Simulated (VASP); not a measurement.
Method: r2SCAN meta-GGA, VASP's PBE PAW potentials (set 64) (plane waves; VASP).

Input for VASP

INCAR:
```
! general
SYSTEM   =  CsSnI3
PREC     =  Accurate
ENCUT    =  520   ! plane-wave cut-off (eV)
LREAL    =  .False.
LASPH    =  .True.

! electronic loop
EDIFF    =  1E-7   ! SCF stop (eV)
NELM     =  100   ! most electronic steps
ALGO     =  Normal
LMAXMIX  =  4   ! l cut-off of mixed one-centre charges
LMIXTAU  =  .True.

! smearing
ISMEAR   =  0   ! Gaussian
SIGMA    =  0.05   ! width (eV)

! functional
METAGGA  =  R2SCAN

! ions
ISIF     =  2   ! forces and stress, cell fixed

! output
LWAVE    =  .False.
LCHARG   =  .False.
```

### KPOINTS
```
Automatic mesh
0
gamma
 4 4 4
0 0 0
```

### POSCAR
```
CsSnI3
1
    6.2422211567     0.0000000000     0.0000000000
    0.0000000000     6.2422211567     0.0000000000
    0.0000000000     0.0000000000     6.2422211567
Cs Sn I
1 1 3
Direct
  0.0000000000   0.0000000000   0.0000000000
  0.5000000000   0.5000000000   0.5000000000
  0.5000000000   0.0000000000   0.5000000000
  0.0000000000   0.5000000000   0.5000000000
  0.5000000000   0.5000000000   0.0000000000
```

POTCAR, in this order: Cs_sv Sn_d I (PBE.64 set). Program: vasp_std.

Question: What will the output report for the number of irreducible k-points (NKPTS), largest plane-wave count, number of space-group operations, FFT grid (NGX, NGY, NGZ)?

Answer: 
| Property | Result |
|---|---|
| number of irreducible k-points (NKPTS) | 10 |
| largest plane-wave count | 6619 |
| number of space-group operations | 48 |
| FFT grid (NGX, NGY, NGZ) | 48 × 48 × 48 |

The compound is CsSnI3 in the cubic perovskite structure, the ideal cubic form; the compound distorts at low or room temperature.
